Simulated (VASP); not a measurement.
Calculation: PBEsol GGA, VASP's PBE PAW potentials (set 64) (plane waves; VASP).

A VASP calculation is set up with these files.

File KPOINTS:
```
Regular mesh
0
Gamma
3 3 3
0.5 0.5 0.5
```

File POSCAR:
```
MnB2
1
    2.9408300000     0.0000000000     0.0000000000
   -1.4704150000     2.5468340000     0.0000000000
    0.0000000000     0.0000000000     3.0477390000
Mn B
1 2
Direct
  0.0000000000   0.0000000000   0.0000000000
  0.3333330000   0.6666670000   0.5000000000
  0.6666670000   0.3333330000   0.5000000000
```

**INCAR**
```
ALGO=Normal
EDIFF=1E-6
ENCUT=240
GGA=PS
ISIF=2
ISMEAR=1
LASPH=.TRUE.
LCHARG=.FALSE.
LMAXMIX=4
LREAL=.FALSE.
LWAVE=.FALSE.
NELM=100
PREC=Accurate
SIGMA=0.136
SYSTEM=MnB2
```

POTCAR, in this order: Mn_pv B (PBE.64 set). Program: vasp_std.

What will the output report for the number of irreducible k-points (NKPTS), largest plane-wave count, number of space-group operations, FFT grid (NGX, NGY, NGZ)?

```yaml
number of irreducible k-points (NKPTS): 8
largest_plane_wave_count: 196
number_of_space_group_operations: 24
FFT grid (NGX, NGY, NGZ): 16 × 16 × 16
```

The structure comes from a computed database's MnB2 entry (P6/mmm); how it stands against other phases isn't given here. The cell was not relaxed at this level. The k-mesh is coarse (spacing up to 0.82 per Å, 2π included), so energies from this run may not be converged in it; the counts above are exact for these inputs. The run is not spin-polarised, so no magnetic state was tried. The electron count is odd and the run is not spin-polarised, which forces a metal.
